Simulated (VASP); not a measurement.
# HC64 (a cell with a defect) in VASP: notebook, part 2 of 2

VASP 6.6.1.

## 3. Relaxation of the atoms, PBEsol

The input, INCAR:

```
ALGO = Normal ; EDIFF = 1E-6
EDIFFG = -0.03 ; ENCUT = 520
GGA = PS ; IBRION = 2
ISIF = 2 ; ISMEAR = -1
ISYM = 0 ; LASPH = True
LCHARG = False ; LREAL = Auto
LWAVE = False ; NELECT = 258.0
NELM = 80 ; NSW = 100
PREC = Accurate ; SIGMA = 0.05
```

The input, KPOINTS:

```
Automatic mesh
0
Gamma
  1 1 1
  0.25 0.25 0.25
```

The input, POSCAR:

```
HC64
1.0
    7.1076060000      0.0000000000      0.0000000000
    0.0000000000      7.1076060000      0.0000000000
    0.0000000000      0.0000000000      7.1076060000
C H
64 1
Direct
    0.9995540000      0.0015670000      0.0021110000
    0.0006180000      0.9989350000      0.5066750000
    0.0001270000      0.5041030000      0.0024440000
    0.9987570000      0.5001600000      0.4994800000
    0.4914940000      0.0021710000      0.0015630000
    0.4951480000      0.0038250000      0.4977250000
    0.5001620000      0.5043280000      0.0025690000
    0.5038840000      0.4989290000      0.4968280000
    0.1242720000      0.1254110000      0.1295390000
    0.1248380000      0.1263760000      0.6253650000
    0.1234280000      0.6219240000      0.1261650000
    0.1232200000      0.6189740000      0.6243290000
    0.6257210000      0.1224090000      0.1267490000
    0.6207200000      0.1240150000      0.6265050000
    0.6186890000      0.6228830000      0.1296360000
    0.6241580000      0.6222010000      0.6241390000
    0.2506260000      0.2512510000      0.9908230000
    0.2512050000      0.2468590000      0.5029300000
    0.2522120000      0.7518720000      0.0048450000
    0.2473840000      0.7490900000      0.5034520000
    0.7490860000      0.2470110000      0.0001980000
    0.7540320000      0.2469980000      0.4989710000
    0.7525050000      0.7527540000      0.9985200000
    0.7564140000      0.7472080000      0.4993640000
    0.3773390000      0.3758350000      0.1269970000
    0.3752490000      0.3781560000      0.6275120000
    0.3719680000      0.8764970000      0.1228420000
    0.3734700000      0.8761470000      0.6250090000
    0.8786720000      0.3715200000      0.1274730000
    0.8757860000      0.3775270000      0.6216660000
    0.8703310000      0.8749050000      0.1267340000
    0.8738590000      0.8746170000      0.6255530000
    0.2535420000      0.9977820000      0.2525000000
    0.2485860000      0.0014500000      0.7532550000
    0.2487360000      0.5019300000      0.2495830000
    0.2532240000      0.5015840000      0.7544350000
    0.7493610000      0.9998440000      0.2498920000
    0.7541890000      0.9983010000      0.7559510000
    0.7480110000      0.4957950000      0.2503530000
    0.7480790000      0.4951070000      0.7512250000
    0.3740800000      0.1259340000      0.3773500000
    0.3775940000      0.1236430000      0.8752140000
    0.3728440000      0.6271680000      0.3770200000
    0.3729720000      0.6303660000      0.8699880000
    0.8715680000      0.1232600000      0.3717950000
    0.8746940000      0.1246860000      0.8737800000
    0.8757690000      0.6253650000      0.3747810000
    0.8734100000      0.6258080000      0.8751010000
    0.9990650000      0.2472230000      0.2507340000
    0.0047820000      0.2508140000      0.7492100000
    0.9997790000      0.7573860000      0.2495980000
    0.0024200000      0.7537320000      0.7504450000
    0.5045660000      0.2460760000      0.2502570000
    0.4984420000      0.2540900000      0.7469640000
    0.5021020000      0.7472410000      0.2488620000
    0.4995410000      0.7525760000      0.7489030000
    0.1286290000      0.3726440000      0.3718510000
    0.1256430000      0.3719860000      0.8768580000
    0.1239580000      0.8758860000      0.3771990000
    0.1208730000      0.8760980000      0.8750350000
    0.6244410000      0.3774970000      0.3721070000
    0.6233960000      0.3727620000      0.8723980000
    0.6200150000      0.8745120000      0.3737450000
    0.6190810000      0.8743860000      0.8807050000
    0.3733610000      0.3793690000      0.3749320000
```

Potentials or basis: VASP PAW PBE potentials, release 64 (C, H).

The run is started by

```
> cat potpaw_PBE.64/C/POTCAR potpaw_PBE.64/H/POTCAR > POTCAR
> mpirun -np 1 vasp_std > vasp.out
```

Wall time 63 min (1 thread of AMD EPYC 7R43 (Zen 3), shared host); peak memory 0.43 GiB.

It converged, with:

```
Free energy                  : -600.2633 eV
Energy gained by relaxing    : 32.6 meV/atom
Ionic steps                  : 14
Largest force after relaxing : 0.023 eV/Å
```

Forces in eV/Å, atoms in the order of the input:
```
C    0.001 -0.005 -0.003
C    0.005  0.000 -0.003
C    0.001 -0.002  0.002
C    0.001 -0.008 -0.004
C   -0.006  0.003  0.008
C   -0.003 -0.006 -0.005
C    0.002  0.000 -0.003
C    0.016  0.002  0.005
C   -0.002 -0.001 -0.002
C   -0.009 -0.001  0.009
C    0.002 -0.001 -0.001
C   -0.004 -0.002  0.003
C    0.005  0.003 -0.004
C    0.002 -0.004  0.005
C    0.007  0.006 -0.002
C    0.001  0.001 -0.005
C   -0.004  0.002 -0.006
C    0.002  0.005  0.000
C   -0.004  0.000  0.002
C   -0.004 -0.002  0.000
C   -0.008  0.006  0.004
C    0.004  0.004 -0.007
C    0.001  0.001  0.000
C    0.003 -0.004 -0.003
C    0.005  0.005 -0.002
C    0.003  0.000  0.004
C    0.000  0.000  0.001
C    0.007 -0.007  0.003
C    0.002 -0.003 -0.001
C    0.004  0.006  0.001
C   -0.007  0.003 -0.003
C    0.000  0.000  0.008
C    0.002  0.000 -0.001
C   -0.005  0.007 -0.005
C   -0.005  0.008 -0.010
C    0.000  0.004  0.002
C   -0.006  0.004 -0.007
C    0.006  0.003 -0.002
C   -0.001 -0.003 -0.002
C   -0.001 -0.003 -0.003
C    0.004 -0.010  0.010
C    0.012  0.001 -0.001
C   -0.002 -0.003  0.004
C    0.009  0.002 -0.007
C    0.001 -0.003  0.006
C    0.004 -0.004 -0.002
C    0.000  0.005  0.000
C    0.001  0.002 -0.002
C   -0.005 -0.006  0.005
C   -0.002  0.000  0.000
C   -0.007  0.000 -0.003
C   -0.003  0.001  0.000
C   -0.017  0.006  0.014
C   -0.004 -0.001  0.004
C   -0.001 -0.008  0.001
C   -0.003 -0.003  0.002
C   -0.008  0.000 -0.001
C    0.001  0.005  0.001
C    0.001  0.001 -0.001
C   -0.005  0.003 -0.006
C    0.007  0.005 -0.001
C    0.001  0.003 -0.002
C    0.001  0.001  0.004
C    0.002  0.000  0.003
H    0.000 -0.019  0.001
```

Step by step:
```csv
step,energy change (eV),largest force (eV/Å),pressure (GPa)
1,0.0000,3.3238,12.84
2,4.3996,7.9074,16.64
3,-1.9477,0.8075,11.93
4,-2.0052,0.8322,12.05
5,-2.0849,0.3531,11.96
6,-2.1064,0.2818,11.90
7,-2.1106,0.1856,11.92
8,-2.1174,0.1209,11.90
9,-2.1178,0.1037,11.90
10,-2.1199,0.0531,11.91
11,-2.1199,0.0507,11.90
12,-2.1204,0.0334,11.91
13,-2.1204,0.0340,11.91
14,-2.1205,0.0230,11.90
```

Final structure:
```xyz
65
Lattice="7.1076 0.0000 0.0000 0.0000 7.1076 0.0000 0.0000 0.0000 7.1076" Properties=species:S:1:pos:R:3 pbc="T T T"
C     7.1057    0.0009    0.0040
C     7.1042    7.1073    3.5593
C     7.1046    3.5564    0.0029
C     7.0962    3.5542    3.5572
C     3.5532    7.1070    0.0025
C     3.5512    7.1001    3.5570
C     3.5511    3.5539    7.1024
C     3.5291    3.5327    3.5353
C     0.8863    0.8895    0.8925
C     0.8733    0.8757    4.4582
C     0.8727    4.4553    0.8788
C     0.8864    4.4426    4.4455
C     4.4524    0.8756    0.8790
C     4.4393    0.8895    4.4453
C     4.4392    4.4424    0.8924
C     4.4529    4.4557    4.4590
C     1.7747    1.7775    7.1025
C     1.7898    1.7927    3.5420
C     1.7719    5.3314    0.0031
C     1.7747    5.3412    3.5569
C     5.3291    1.7750    0.0025
C     5.3373    1.7776    3.5570
C     5.3275    5.3303    0.0038
C     5.3282    5.3315    3.5597
C     2.6641    2.6649    0.8631
C     2.6615    2.6649    4.4757
C     2.6626    6.2197    0.8892
C     2.6627    6.2201    4.4482
C     6.2168    2.6659    0.8893
C     6.2164    2.6657    4.4483
C     6.2169    6.2192    0.8955
C     6.2164    6.2194    4.4418
C     1.7745    7.0996    1.7807
C     1.7722    7.1071    5.3351
C     1.7943    3.5344    1.8004
C     1.7743    3.5538    5.3436
C     5.3292    7.1070    1.7784
C     5.3272    0.0007    5.3336
C     5.3375    3.5540    1.7807
C     5.3284    3.5566    5.3347
C     2.6633    0.8617    2.6683
C     2.6626    0.8860    6.2228
C     2.6625    4.4746    2.6684
C     2.6625    4.4451    6.2228
C     6.2167    0.8862    2.6688
C     6.2166    0.8923    6.2225
C     6.2166    4.4452    2.6689
C     6.2166    4.4386    6.2226
C     7.0962    1.7779    1.7808
C     7.1045    1.7750    5.3349
C     7.1050    5.3314    1.7781
C     7.1057    5.3305    5.3337
C     3.5379    1.7913    1.7940
C     3.5509    1.7777    5.3434
C     3.5509    5.3412    1.7807
C     3.5535    5.3315    5.3344
C     0.8567    2.6654    2.6700
C     0.8831    2.6658    6.2231
C     0.8831    6.2200    2.6690
C     0.8896    6.2194    6.2229
C     4.4693    2.6646    2.6674
C     4.4422    2.6659    6.2227
C     4.4423    6.2200    2.6689
C     4.4357    6.2195    6.2226
H     2.6633    2.6747    2.6707
```

Levels at points of the mesh, in eV from the Fermi level:
| k point | band 127 | band 128 | band 129 | band 130 | band 131 | band 132 |
| --- | --- | --- | --- | --- | --- | --- |
| (0.25, 0.25, 0.25) | -4.61 | -4.60 | -0.84 | 0.88 | 0.88 | 1.01 |

Caveat: the k points lie up to 0.88 Å⁻¹ apart; the cell carries a net charge on a neutralising background, which shifts energy and pressure; the cell is charged against a uniform background, so pressure and absolute levels hang on convention; the PAW data sets were made with another functional, which shifts forces and pressure a little.
